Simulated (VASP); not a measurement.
```
CaO
1.0
    0.00000     2.40500     2.40500
    2.40500     0.00000     2.40500
    2.40500     2.40500     0.00000
Ca O
1 1
Direct
  0.00000   0.00000   0.00000
  0.50000   0.50000   0.50000
```

The base run (VASP): PBE GGA, plane waves, VASP's PBE PAW potentials (set 64). Settings: 520 eV cut-off, 9×9×9 Γ-centred mesh, Gaussian smearing of 0.050 eV, potentials Ca_sv O.

One setting is varied; ΔE counts from the base run. The base run took about 7 core-seconds. Times come from single runs on busy shared machines, so they are rough: good to a factor of about 2.

Pressures at a finite cut-off, here 520 eV, hold a Pulay part, which wasn't tested here.

| setting | cost over the base run | electronic steps | ΔE (meV/atom) | pressure (GPa) |
|---|---|---|---|---|
| KPOINTS 6×6×6 Monkhorst-Pack mesh | within a factor of 2 | 13 | 0.0 | 1.98 |
| base run | reference | 13 | 0.0 | 1.98 |
| KPOINTS 11×11×11 Monkhorst-Pack mesh | within a factor of 2 | 13 | 0.0 | 1.98 |
| KPOINTS 8×8×8 Monkhorst-Pack mesh | within a factor of 2 | 13 | 0.0 | 1.98 |
| KPOINTS 10×10×10 Monkhorst-Pack mesh | … | 13 | 0.0 | 1.98 |

Question: Complete the blanks.

Answer: 
- KPOINTS 10×10×10 Monkhorst-Pack mesh, cost over the base run: about 3 times

Left out are runs that failed, have no time on record or changed the cell.

The compound is CaO in the rock salt structure. The cell was not relaxed at this level.
